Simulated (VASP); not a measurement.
VASP runs on MnO (rock salt, AFM-II order) share one base input (PBE GGA, plane waves, VASP's PBE PAW potentials (set 64)) and change the settings named in each case.

**INCAR**
```
LREAL = F   ! projection in real space or not
LCHARG = F
MAGMOM = 5.0 -5.0 2*0.0
GGA = PE   ! PBE
SYSTEM = MnO
NELM = 100   ! most electronic steps
LORBIT = 10
SIGMA = 0.05   ! width (eV)
ISIF = 2
LASPH = T
LMAXMIX = 4   ! l cut-off of mixed one-centre charges
ISPIN = 2
PREC = Accurate
ENCUT = 520   ! plane-wave cut-off (eV)
EDIFF = 1E-6
LWAVE = F
ISMEAR = 0   ! Gaussian
ALGO = Normal   ! blocked Davidson
```

POSCAR:
```
MnO
5.4378670
  0.8164966153   0.4082483077   0.4082483077
  0.4082483077   0.8164966153   0.4082483077
  0.4082483077   0.4082483077   0.8164966153
Mn O
2 2
Cart
  0.0000000000   0.0000000000   0.0000000000
  0.8164966153   0.8164966153   0.8164966153
  0.4082483077   0.4082483077   0.4082483077
  1.2247449230   1.2247449230   1.2247449230
```

**KPOINTS**
```
kpoints
0
Gamma
  7 7 7
```

POTCAR, in this order: Mn_pv O (PBE.64 set). Program: vasp_std.

```
change     E(σ→0) (eV/atom)  pressure (GPa)
---------  ----------------  --------------
base run            -8.2774            0.07
GGA = PS            -8.6790           -6.71
GGA = 91            -8.1906           -0.66
IVDW = 13           -8.5991           -3.36
IVDW = 12           -8.4615           26.02
```
 Energies of different potentials or functionals have different zeros. IVDW = 12 is D3 with Becke-Johnson damping, IVDW = 13 is D4. The pressure of 26 GPa with D3 is not a physical effect of dispersion, which is attractive and should pull the cell inward, as it does with D4. D3's coefficients depend on the coordination numbers and can change steeply with volume, so its stress is not to be trusted here.

Left out are runs that ran out of time, are held back, or changed the cell or the kind of run, fixed moments of cells without a moment, rows past the twelfth, gaps on odd meshes, pressures of charged cells and columns that move by less than the noise.

The compound is MnO in the rock salt, AFM-II order structure. The cell was not relaxed at this level. The spin order is the one that the start imposed; others were not tried in this run.
